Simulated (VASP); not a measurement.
# TePdSe in VASP: notebook

One slab, TePdSe, is run at these levels: PBE+D3(BJ); tasks: single point.

Everything below comes from runs of VASP 6.6.1. Logs are shortened: lines on timing, memory, paths and dates and some standing lists are left out, and cuts for length are marked.

### Step 1. The structure

The cell holds a slab with vacuum, 6 atoms: a = 3.684 Å, b = 3.684 Å, c = 23.630 Å, α = 90.00°, β = 90.00°, γ = 120.00°.

The cell was built by a generator and needn't be a form met in nature.

### Step 2. Single point, PBE+D3(BJ) (upper layer slid by (0/6, 1/6) of the cell)

INCAR

```
PREC = Accurate
ENCUT = 520
EDIFF = 1E-6
ISMEAR = 0
SIGMA = 0.1
LREAL = False
LASPH = True
NELM = 100
ALGO = Fast
ISIF = 2
LWAVE = False
LCHARG = True
LDIPOL = True
IDIPOL = 3
DIPOL = 0.5 0.5 0.392
GGA = PE
IVDW = 12
LELF = True
LVHAR = True
LVACPOTAV = True
NBANDS = 31
```

KPOINTS

```
regular mesh
0
Gamma
  9 9 1
```

POSCAR

```
TePdSe
1.0
    3.6840129341      0.0000000000      0.0000000000
   -1.8420064670      3.1904487888      0.0000000000
    0.0000000000      0.0000000000     23.6296283445
Pd Se Te
2 2 2
Direct
    0.0000000000      0.0000000000      0.2601886533
    0.0000000000      0.1666666667      0.5244038115
    0.3333333333      0.6666666667      0.3201410560
    0.3333333333      0.8333333333      0.4644514087
    0.3333333333      0.6666666667      0.1904388818
    0.3333333333      0.8333333333      0.5941535829
```

Potentials or basis: VASP PAW PBE potentials, release 64 (Pd, Se, Te).

Started as:

```bash
$ cat potpaw_PBE.64/Pd/POTCAR potpaw_PBE.64/Se/POTCAR potpaw_PBE.64/Te/POTCAR > POTCAR
$ mpirun -np 1 vasp_std > vasp.out
```

OUTCAR:

```text
PREC = Accurate
   ENCUT = 520
   EDIFF = 1E-6
   ISMEAR = 0
   LREAL = False
   LASPH = True
   NELM = 100
   ISIF = 2
   GGA = PE
   IVDW = 12
 IVDW          = 12

 ion  position               nearest neighbor table
   1  0.000  0.000  0.260-   3 2.56   3 2.56   3 2.56   5 2.69   5 2.69   5 2.69
   2  0.000  0.167  0.524-   4 2.56   4 2.56   4 2.56   6 2.69   6 2.69   6 2.69
   3  0.333  0.667  0.320-   1 2.56   1 2.56   1 2.56   5 3.06
   4  0.333  0.833  0.464-   2 2.56   2 2.56   2 2.56   6 3.06
   5  0.333  0.667  0.190-   1 2.69   1 2.69   1 2.69   3 3.06
   6  0.333  0.833  0.594-   2 2.69   2 2.69   2 2.69   4 3.06

  LATTYP: Found a hexagonal cell.
 ALAT       =     3.6840129341
 C/A-ratio  =     6.4141002671

  Lattice vectors:

 A1 = (   3.6840129341,   0.0000000000,   0.0000000000)
 A2 = (  -1.8420064670,   3.1904487888,   0.0000000000)
 A3 = (   0.0000000000,   0.0000000000,  23.6296283445)

Analysis of symmetry for initial positions (statically):
=====================================================================
 Subroutine PRICEL returns:
 Original cell was already a primitive cell.

 Routine SETGRP: Setting up the symmetry group for a
 hexagonal supercell.

 Subroutine GETGRP returns: Found  2 space group operations
 (whereof  1 operations were pure point group operations)
 out of a pool of 24 trial point group operations.

The static configuration has the point symmetry C_1 .
 The point group associated with its full space group is C_2 .

Analysis of symmetry for dynamics (positions and initial velocities):
=====================================================================
 Subroutine PRICEL returns:
 Original cell was already a primitive cell.

 Routine SETGRP: Setting up the symmetry group for a
 hexagonal supercell.

 Subroutine GETGRP returns: Found  2 space group operations
 (whereof  1 operations were pure point group operations)
 out of a pool of 24 trial point group operations.

The dynamic configuration has the point symmetry C_1 .
 The point group associated with its full space group is C_2 .

 Subroutine INISYM returns: Found  2 space group operations
 (whereof  1 operations are pure point group operations),
 and found     1 'primitive' translations

----------------------------------------------------------------------------------------

                                     Primitive cell

  volume of cell :     277.7345

  direct lattice vectors                    reciprocal lattice vectors
     3.684012934  0.000000000  0.000000000     0.271443130  0.156717764  0.000000000
    -1.842006467  3.190448789  0.000000000     0.000000000  0.313435528  0.000000000
     0.000000000  0.000000000 23.629628344     0.000000000  0.000000000  0.042319752

  length of vectors
     3.684012934  3.684012934 23.629628344     0.313435528  0.313435528  0.042319752

  position of ions in fractional coordinates (direct lattice)
     0.000000000  0.000000000  0.260188653
     0.000000000  0.166666667  0.524403812
     0.333333333  0.666666667  0.320141056
     0.333333333  0.833333333  0.464451409
     0.333333333  0.666666667  0.190438882
     0.333333333  0.833333333  0.594153583

  ion indices of the primitive-cell ions
   primitive index   ion index
                 1           1
                 2           2
                 3           3
                 4           4
                 5           5
                 6           6

----------------------------------------------------------------------------------------

 KPOINTS: regular mesh

Automatic generation of k-mesh.
 Grid dimensions read from file:
 generate k-points for:    9    9    1

 Generating k-lattice:

  Cartesian coordinates                     Fractional coordinates (reciprocal lattice)
     0.030160348  0.017413085  0.000000000     0.111111111  0.000000000  0.000000000
     0.000000000  0.034826170  0.000000000     0.000000000  0.111111111  0.000000000
     0.000000000  0.000000000  0.042319752     0.000000000  0.000000000  1.000000000

  Length of vectors
     0.034826170  0.034826170  0.042319752

  Shift w.r.t. Gamma in fractional coordinates (k-lattice)
     0.000000000  0.000000000  0.000000000

 Subroutine IBZKPT returns following result:
 ===========================================

 Found     25 irreducible k-points:

 Following reciprocal coordinates:
            Coordinates               Weight
  0.000000  0.000000  0.000000      1.000000
  0.111111 -0.000000  0.000000      2.000000
  0.000000  0.111111  0.000000      4.000000
  0.222222  0.000000  0.000000      2.000000
  0.000000  0.222222  0.000000      4.000000
  0.333333  0.000000  0.000000      2.000000
[... 16 lines left out ...]
 -0.222222 -0.444444  0.000000      4.000000
  0.444444  0.333333  0.000000      4.000000
   k-points           NKPTS =     25   k-points in BZ     NKDIM =     25   number of bands    NBANDS=     31
   number of dos      NEDOS =    301   number of ions     NIONS =      6
   total plane-waves  NPLWV = 141120
   dimension x,y,z NGX =    28 NGY =   28 NGZ =  180
   dimension x,y,z NGXF=    56 NGYF=   56 NGZF=  360
   ions per type =               2   2   2
   NGX,Y,Z   is equivalent  to a cutoff of  12.64, 12.64, 12.66 a.u.
   NGXF,Y,Z  is equivalent  to a cutoff of  25.27, 25.27, 25.33 a.u.
 SYSTEM =  unknown system
   PREC   = accura    normal or accurate (medium, high low for compatibility)
   ISTART =      0    job   : 0-new  1-cont  2-samecut
   ICHARG =      2    charge: 1-file 2-atom 10-const
   ISPIN  =      1    spin polarized calculation?
   LNONCOLLINEAR =      F non collinear calculations
   LSORBIT =      F    spin-orbit coupling
   LASPH  =      T    aspherical Exc in radial PAW
   ENCUT  =  520.0 eV  38.22 Ry    6.18 a.u.   6.85  6.85 43.94*2*pi/ulx,y,z
   NELM   =    100;   NELMIN=  2; NELMDL= -5     # of ELM steps
   EDIFF  = 0.1E-05   stopping-criterion for ELM
   LREAL  =      F    real-space projection
   EDIFFG = 0.1E-04   stopping-criterion for IOM
   NSW    =      0    number of steps for IOM
   IBRION =     -1    ionic relax: 0-MD 1-quasi-New 2-CG
   NFREE  =      0    steps in history (QN), initial steepest desc. (CG)
   ISIF   =      2    stress and relaxation
   ISYM   =      2    0-nonsym 1-usesym 2-fastsym
   POTIM  = 0.5000    time-step for ionic-motion
   TEBEG  =    0.0;   TEEND  =   0.0 temperature during run
   PSTRESS=    0.0 pullay stress
   NELECT =      44.0000    total number of electrons
   NUPDOWN=      -1.0000    fix difference up-down
   EMIN   =  10.00;   EMAX   =-10.00  energy-range for DOS
   EFERMI =   0.00;   METHOD = LEGACY
   ISMEAR =     0;   SIGMA  =   0.10  broadening in eV -4-tet -1-fermi 0-gaus
   EFERMI_NEDOS =   21; number of points for ismear=-14 and -15
   IALGO  =     68    algorithm
   IMIX   =      4    mixing-type and parameters
     AMIX     =   0.40;   BMIX     =  1.00
     AMIX_MAG =   1.60;   BMIX_MAG =  1.00
  volume/ion in A,a.u.               =      46.29       312.37
  Fermi-wavevector in a.u.,A,eV,Ry     =   0.885827  1.673971 10.676359  0.784690
  Thomas-Fermi vector in A             =   2.006913
   LORBIT       =      0    0 simple, 1 ext, 2 COOP (PROOUT), +10 PAW based schemes
   GGA     = PE    functional components
   LHFCALC =     F    Hartree Fock is set to
   AEXX    =    0.0000 exact exchange contribution
   IVDW    =    12    specifies the selected vdW correction
   LEPSILON=     F    determine dielectric tensor
   LRPA    =     F    only Hartree local field effects (RPA)
 non-spin polarized calculation
 RMM-DIIS sequential band-by-band and
 Gauss-broadening in eV      SIGMA  =   0.10
  energy-cutoff  :      520.00
  volume of cell :      277.73
 maximum number of plane-waves:      7515
   NGX = 13   NGY = 13   NGZ = 87

 dipolmoment           0.000000      0.000000      0.000002 electrons x Angstroem

 number of electron      43.9999996 magnetization

 dipolmoment           0.000000      0.000000     -0.000000 electrons x Angstroem

 Free energy of the ion-electron system (eV)
  ---------------------------------------------------
  ext. energy  EPLUGINS =         0.00000000
  ---------------------------------------------------
  free energy    TOTEN  =       -24.05261203 eV

  energy without entropy =      -24.02638076  energy(sigma->0) =      -24.03949639

 E-fermi :   1.1558     XC(G=0):  -5.8274

 val. band max:        1.1221760842   @ k =   0.3333   0.2222   0.0000
 cond. band min:       1.1578342071   @ k =  -0.1111   0.2222   0.0000
 fundamental gap:      0.0356581229
 Fermi energy:         1.1557979674

 k-point     1 :       0.0000    0.0000    0.0000
  band No.  band energies     occupation
      1     -12.9691      2.00000
      2     -12.8085      2.00000
      3     -11.1204      2.00000
      4     -11.0413      2.00000
      5      -4.7343      2.00000
      6      -4.3016      2.00000
[... 23 lines left out ...]
     30       5.6285      0.00000
     31       6.4701      0.00000

 k-point     2 :       0.1111   -0.0000    0.0000
  band No.  band energies     occupation
      1     -12.8783      2.00000
      2     -12.7156      2.00000
      3     -11.0231      2.00000
      4     -10.9493      2.00000
      5      -4.6247      2.00000
      6      -4.2018      2.00000
[... 23 lines left out ...]
     30       6.1668      0.00000
     31       6.6655      0.00000

 k-point     3 :       0.0000    0.1111    0.0000
  band No.  band energies     occupation
      1     -12.8780      2.00000
      2     -12.7159      2.00000
      3     -11.0229      2.00000
      4     -10.9494      2.00000
      5      -4.6244      2.00000
      6      -4.2023      2.00000
[... 703 lines left out ...]
     30       7.0795      0.00000
     31       7.8079      0.00000

 k-point    24 :       0.4444    0.3333    0.0000
  band No.  band energies     occupation
      1     -12.0505      2.00000
      2     -11.8877      2.00000
      3      -9.9260      2.00000
      4      -9.8976      2.00000
      5      -4.2835      2.00000
      6      -4.2404      2.00000
[... 23 lines left out ...]
     30       7.0624      0.00000
     31       7.8087      0.00000

 [... further k-points ...]

------------------------ aborting loop because EDIFF is reached ----------------------------------------

 Edisp (eV)   -2.19965

 E8    (eV) :    -0.9905

  FORCE on cell =-STRESS in cart. coord.  units (eV):
  Direction    XX          YY          ZZ          XY          YZ          ZX
  --------------------------------------------------------------------------------------
  -------------------------------------------------------------------------------------
  Total       0.04406     0.01790    -1.12184     0.02266    -0.03508     0.02025
  in kB       0.25420     0.10327    -6.47162     0.13071    -0.20236     0.11683
  external pressure =       -2.04 kB  Pullay stress =        0.00 kB

 VOLUME and BASIS-vectors are now :
 -----------------------------------------------------------------------------
  energy-cutoff  :      520.00
  volume of cell :      277.73
      direct lattice vectors                 reciprocal lattice vectors
     3.684012934  0.000000000  0.000000000     0.271443130  0.156717764  0.000000000
    -1.842006467  3.190448789  0.000000000     0.000000000  0.313435528  0.000000000
     0.000000000  0.000000000 23.629628344     0.000000000  0.000000000  0.042319752

 POSITION                                       TOTAL-FORCE (eV/Angst)
 -----------------------------------------------------------------------------------
      0.00000      0.00000      6.14816         0.002278     -0.011111      0.254000
     -0.30700      0.53174     12.39147        -0.008483      0.007529     -0.254000
     -0.00000      2.12697      7.56481        -0.017617      0.032297      0.298882
     -0.30700      2.65871     10.97481         0.019162     -0.031406     -0.298882
     -0.00000      2.12697      4.50000         0.003248     -0.000244     -0.160285
     -0.30700      2.65871     14.03963         0.001413      0.002935      0.160285
 -----------------------------------------------------------------------------------
    total drift:                                0.000173      0.000083     -0.000062

  FREE ENERGIE OF THE ION-ELECTRON SYSTEM (eV)
  ---------------------------------------------------
  free  energy   TOTEN  =       -26.2522628411 eV

  energy  without entropy=      -26.2260315730  energy(sigma->0) =      -26.23914721

 vacuum level on the upper side and lower side of the slab         5.540         5.540
```

Wall time 6 min (1 thread of Intel Xeon Platinum 8259CL at 2.50GHz (Skylake/Cascade Lake), shared host); peak memory 0.52 GiB.

What came out:

```
Free energy                     : -26.2523 eV
Largest force                   : 0.301 eV/Å
Band gap on the k mesh          : none (metal or under the smearing width)
Dispersion energy per atom      : -0.367 eV
Work function of the upper face : 4.38 eV
Work function of the lower face : 4.38 eV
```

Forces on the atoms (eV/Å):
```
Pd   0.002 -0.011  0.254
Pd  -0.008  0.008 -0.254
Se  -0.018  0.032  0.299
Se   0.019 -0.031 -0.299
Te   0.003  0.000 -0.160
Te   0.001  0.003  0.160
```

Levels at points of the mesh, in eV from the Fermi level:
```
           k point  band 20  band 21  band 22  band 23  band 24  band 25
(0.00, 0.00, 0.00)     0.64     0.74     0.77     1.52     1.52     1.52
```

### Step 3. Single point, PBE+D3(BJ) (upper layer slid by (1/6, 2/6) of the cell)

INCAR

```
SYSTEM = TePdSe
  PREC = Accurate
  ENCUT = 520
  EDIFF = 1E-6
  ISMEAR = 0
  SIGMA = 0.1
  LREAL = .FALSE.
  LASPH = .TRUE.
  NELM = 100
  ALGO = Fast
  ISIF = 2
  LWAVE = .FALSE.
  LCHARG = .FALSE.
  LDIPOL = .TRUE.
  IDIPOL = 3
  DIPOL = 0.5 0.5 0.392
  GGA = PE
  IVDW = 12
  NBANDS = 31
```

KPOINTS

```
Automatic mesh
0
G
  9 9 1
  0 0 0
```

POSCAR

```
TePdSe
1.0
    3.6840129341      0.0000000000      0.0000000000
   -1.8420064670      3.1904487888      0.0000000000
    0.0000000000      0.0000000000     23.6296283445
Pd Se Te
2 2 2
Direct
    0.0000000000      0.0000000000      0.2601886533
    0.1666666667      0.3333333333      0.5244038115
    0.3333333333      0.6666666667      0.3201410560
    0.5000000000      1.0000000000      0.4644514087
    0.3333333333      0.6666666667      0.1904388818
    0.5000000000      1.0000000000      0.5941535829
```

Potentials or basis: VASP PAW PBE potentials, release 64 (Pd, Se, Te).

Started as:

```bash
$ cat potpaw_PBE.64/Pd/POTCAR potpaw_PBE.64/Se/POTCAR potpaw_PBE.64/Te/POTCAR > POTCAR
$ mpirun -np 1 vasp_std > vasp.out
```

It took 6 min on 1 thread of Intel Xeon Platinum 8259CL at 2.50GHz (Skylake/Cascade Lake), shared host; peak memory 0.51 GiB.

The run converged. Its results:

```yaml
Free_energy: -26.2393 eV
Largest_force: 0.276 eV/Å
Band_gap_on_the_k_mesh: none (metal or under the smearing width)
Dispersion_energy_per_atom: -0.367 eV
```

Forces on the atoms (eV/Å):
```
Pd   0.000 -0.021  0.264
Pd   0.000  0.003 -0.259
Se   0.000  0.049  0.270
Se   0.000 -0.043 -0.273
Te   0.000  0.002 -0.154
Te   0.000  0.009  0.152
```

Levels at points of the mesh, in eV from the Fermi level:
```
           k point  band 20  band 21  band 22  band 23  band 24  band 25
(0.00, 0.00, 0.00)     0.65     0.69     0.73     1.50     1.50     1.50
```

Spin-orbit coupling is left out, which matters for the levels of Te.

(Part 1 of 3 ends here.)
